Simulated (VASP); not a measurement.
Method: revPBE GGA, VASP's PBE PAW potentials (set 64) (plane waves; VASP).

VASP input:

INCAR:
```
SYSTEM=MnSb
PREC=Accurate; ENCUT=520; LREAL=.FALSE.
LASPH=.TRUE.
EDIFF=1E-7; NELM=100; ALGO=Normal
LMAXMIX=4
ISMEAR=-5
GGA=RE
MAGMOM=3.4 3.4 -0.1 -0.1
ISPIN=2
ISIF=2
LWAVE=.FALSE.; LCHARG=.TRUE.; LORBIT=11
NEDOS=601
LEFG=.TRUE.
```

**POSCAR**
```
MnSb
1
    2.0717788693    -3.5884263469     0.0000000000
    2.0717788693     3.5884263469     0.0000000000
   -0.0000000000     0.0000000000     5.6550762069
Mn Sb
2 2
Direct
  0.0000000000   0.0000000000   0.5000000000
  0.0000000000   0.0000000000   0.0000000000
  0.3333330000   0.6666670000   0.2500000000
  0.6666670000   0.3333330000   0.7500000000
```

KPOINTS:
```
Automatic
0
gamma
10 10 6
0 0 0
```

POTCAR, in this order: Mn_pv Sb (PBE.64 set). Program: vasp_std.

Output of the run:

OSZICAR:
```
       N       E                     dE             d eps       ncg     rms          rms(c)
DAV:   1     0.305212777689E+03    0.30521E+03   -0.19243E+04  6424   0.143E+03
DAV:   2    -0.967506901686E+01   -0.31489E+03   -0.30448E+03  5778   0.387E+02
DAV:   3    -0.264120705301E+02   -0.16737E+02   -0.16187E+02  6983   0.950E+01
DAV:   4    -0.268028088170E+02   -0.39074E+00   -0.38881E+00  6140   0.138E+01
DAV:   5    -0.268103768567E+02   -0.75680E-02   -0.75641E-02  6723   0.235E+00    0.144E+01
DAV:   6    -0.282225923561E+02   -0.14122E+01   -0.35164E+01  6074   0.570E+01    0.201E+01
DAV:   7    -0.249936691073E+02    0.32289E+01   -0.13525E+01  5891   0.398E+01    0.622E+00
DAV:   8    -0.251149997209E+02   -0.12133E+00   -0.77406E-01  5905   0.489E+00    0.298E+00
DAV:   9    -0.251113921156E+02    0.36076E-02   -0.21736E-01  6017   0.389E+00    0.138E+00
DAV:  10    -0.251157946296E+02   -0.44025E-02   -0.19268E-02  5998   0.964E-01    0.840E-01
DAV:  11    -0.251170908966E+02   -0.12963E-02   -0.30784E-03  6531   0.467E-01    0.414E-01
DAV:  12    -0.251175931432E+02   -0.50225E-03   -0.15516E-03  6436   0.332E-01    0.153E-01
DAV:  13    -0.251176601042E+02   -0.66961E-04   -0.15271E-04  6035   0.887E-02    0.102E-01
DAV:  14    -0.251176785490E+02   -0.18445E-04   -0.94929E-05  6119   0.726E-02    0.366E-02
DAV:  15    -0.251176787861E+02   -0.23704E-06   -0.43791E-06  5814   0.186E-02    0.147E-02
DAV:  16    -0.251176782286E+02    0.55753E-06   -0.11526E-06  6313   0.742E-03    0.303E-03
DAV:  17    -0.251176775506E+02    0.67800E-06   -0.23328E-07  5026   0.358E-03    0.285E-03
DAV:  18    -0.251176770279E+02    0.52264E-06   -0.65513E-08  2988   0.200E-03    0.109E-03
DAV:  19    -0.251176772883E+02   -0.26039E-06   -0.15228E-08  2864   0.991E-04    0.298E-04
DAV:  20    -0.251176773559E+02   -0.67636E-07   -0.21949E-09  2841   0.343E-04
   1 F= -.25117677E+02 E0= -.25117677E+02  d E =0.000000E+00  mag=     6.6817
```

File OUTCAR:
```
------------------------ aborting loop because EDIFF is reached ----------------------------------------
  FORCE on cell =-STRESS in cart. coord.  units (eV):
  Direction    XX          YY          ZZ          XY          YZ          ZX
  --------------------------------------------------------------------------------------
  Total        0.1194536      0.1194536      0.1791668      0.0000000     -0.0000000     -0.0000000
  in kB        2.2761143      2.2761144      3.4139120      0.0000000     -0.0000000     -0.0000000
  external PRESSURE =       2.6553802 kB  Pullay stress =       0.0000000 kB
  volume of cell :       84.08
      direct lattice vectors                 reciprocal lattice vectors
     2.071778869 -3.588426347  0.000000000     0.241338498 -0.139336843  0.000000000
     2.071778869  3.588426347  0.000000000     0.241338498  0.139336843  0.000000000
     0.000000000  0.000000000  5.655076207     0.000000000  0.000000000  0.176832277
 POSITION                                       TOTAL-FORCE (eV/Angst)
 -----------------------------------------------------------------------------------
      0.00000      0.00000      2.82754         0.000000     -0.000000      0.000000
      0.00000      0.00000      0.00000         0.000000     -0.000000      0.000000
      2.07178      1.19614      1.41377        -0.000000      0.000000     -0.000000
      2.07178     -1.19614      4.24131         0.000000     -0.000000     -0.000000
 -----------------------------------------------------------------------------------
    total drift:                                0.000000     -0.000000      0.000000
  FREE ENERGIE OF THE ION-ELECTRON SYSTEM (eV)
  ---------------------------------------------------
  free  energy   TOTEN  =       -25.1176773559 eV

  energy  without entropy=      -25.1176773559  energy(sigma->0) =      -25.11767736

 total charge

# of ion       s       p       d       tot
------------------------------------------
    1        0.277   6.219   5.038  11.533
    2        0.277   6.219   5.038  11.533
    3        1.135   1.273   0.044   2.452
    4        1.135   1.273   0.044   2.452
--------------------------------------------------
tot          2.823  14.983  10.163  27.969

 magnetization (x)

# of ion       s       p       d       tot
------------------------------------------
    1        0.035   0.029   3.322   3.386
    2        0.035   0.029   3.322   3.386
    3        0.009  -0.147   0.006  -0.131
    4        0.009  -0.147   0.006  -0.131
--------------------------------------------------
tot          0.089  -0.235   6.657   6.510

 Electric field gradients after diagonalization (V/A^2)
 (convention: |V_zz| > |V_xx| > |V_yy|)
----------------------------------------------------------------------
 ion       V_xx      V_yy      V_zz     asymmetry (V_yy - V_xx)/ V_zz
----------------------------------------------------------------------
   1      22.744    22.735   -45.479       0.000
   2      22.744    22.735   -45.479       0.000
   3     -22.736   -22.736    45.472       0.000
   4     -22.736   -22.736    45.472       0.000
```
(Selected blocks of OUTCAR.)

For a metal the tetrahedron method with Blöchl corrections gives inexact stress and forces.

The compound is MnSb in the NiAs type structure. It was relaxed first.
